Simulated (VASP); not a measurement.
Input:

```
CELL_PARAMETERS angstrom
      4.02588    -2.20801    -0.00574
      4.02588     2.20801    -0.00574
      2.82006     0.00000     3.62357
ATOMIC_POSITIONS crystal
  Bi 0.23802 0.23802 0.23802
  Bi 0.76198 0.76198 0.76198
```

Method: r2SCAN meta-GGA, VASP's PBE PAW potentials (set 64) (plane waves; VASP). Settings: 500 eV cut-off, 7×7×7 Γ-centred mesh, Gaussian smearing of 0.050 eV, potentials Bi_d.

Question: The ions, cell shape and volume at an external pressure of 5.0 GPa are relaxed. What does this cell relax into?

Answer: 
```
CELL_PARAMETERS angstrom
      3.98463    -2.22689    -0.03093
      3.98463     2.22689    -0.03093
      2.76850     0.00000     3.62942
ATOMIC_POSITIONS crystal
  Bi 0.23784 0.23784 0.23784
  Bi 0.76216 0.76216 0.76216
```
Space group R-3m (166), at a tolerance of 0.03 Å.

Question: How do energy and volume change from the first to the last step?

Answer: The energy (σ→0) changes by -6.1 meV/atom and the volume by +0.5 %, in 6 ionic steps.

The compound is Bi in the a7 structure. This run relaxes it under an external pressure of 5 GPa, without spin–orbit coupling. At this pressure real bismuth has already transformed to another phase, so the cell is a metastable continuation of the low-pressure structure. Symmetry was kept, so distortions that lower it aren't found.
